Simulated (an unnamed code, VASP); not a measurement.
## One calculation of SrTl2Ge2, two programs

File INCAR:

```
PREC = Accurate ; ENCUT = 520
EDIFF = 1E-7 ; ISMEAR = -1
SIGMA = 0.1 ; LREAL = False
LASPH = True ; NELM = 80
ALGO = Fast ; ISIF = 2
LWAVE = False ; LCHARG = False
GGA = PE ; NBANDS = 40
```

File KPOINTS:

```
Automatic mesh
0
Gamma
  4 4 4
```

The input POSCAR:

```
SrTl2Ge2
1.0
    0.0000000000      4.7627980000      0.0000000000
    4.7627980000      0.0000000000      0.0000000000
    2.3813990000      2.3813990000     -5.8063320000
Ge Tl Sr
2 2 1
Direct
    0.3860000000      0.3860000000      0.2280000000
    0.6140000000      0.6140000000      0.7720000000
    0.7500000000      0.2500000000      0.5000000000
    0.2500000000      0.7500000000      0.5000000000
    0.0000000000      0.0000000000      0.0000000000
```

Input for the unnamed code:

```yaml
crystal:
  lattice:
    - [0.0, 4.762798, 0.0]
    - [4.762798, 0.0, 0.0]
    - [2.381399, 2.381399, -5.806332]
  atoms:
    - { symbol: Ge, position: [0.386, 0.386, 0.228] }
    - { symbol: Ge, position: [0.614, 0.614, 0.772] }
    - { symbol: Tl, position: [0.75, 0.25, 0.5] }
    - { symbol: Tl, position: [0.25, 0.75, 0.5] }
    - { symbol: Sr, position: [0.0, 0.0, 0.0] }
  symmetry: { tolerance: 0.0003 }
kpoints:
  mp_grid: { grid: [4, 4, 4], shift: [0, 0, 0] }
magnetization:
  spin_polarized: false
scf:
  occupations: { method: fermi_dirac }
hamiltonian:
  pseudopotentials: { kind: paw }
  xc: pbe
basis:
  ecutwfc: 420
output:
  forces: true
  stress: true
  eigenvalues: true
```

The cell was built by a generator and needn't be a form met in nature.

Alike in both runs: task single point; functional PBE; k mesh 4 × 4 × 4; no spin polarisation.

```csv
,VASP,unnamed code
version,VASP 6.6.1,unnamed code
potentials or method,"VASP PAW PBE potentials, release 64 (Ge_d, Tl_d, Sr_sv)",PAW plane waves
plane-wave cutoff (eV),520,420
occupations,"fermi-dirac, width 0.1 eV",fermi-dirac
valence electrons in the cell,64,64
```

|  | VASP | unnamed code | unnamed code less VASP |
| --- | --- | --- | --- |
| gap on the k mesh at the Fermi level (eV) | none | none | - |
| pressure (GPa) | 4.4 | 4.4 | -0.01 |
| largest component of the traceless stress (GPa) | 0.42 | 0.41 | -0.005 |
| rms of the force components (eV/Å) | 0.333 | 0.332 | -0.0012 |

Atom by atom the forces differ by 0.001 eV/Å (rms over components). A gap of «none» marks a metal or a gap that the smearing closes.

Spin-orbit coupling is left out, which matters for the levels of Tl.

Time and hardware:

- unnamed code: 2.6 s of wall time on 1 thread of an Intel Xeon 6975P-C (Granite Rapids), started by `dft run input.yaml --threads 1 --pin off --max-ram 2560MiB --backend cpu --events-out ev --progress --plain --runs-dir out`.

Each time is that of a single run on a host shared with other jobs, which can slow it. A time includes anything else that the run computed. The unnamed code was a development build.
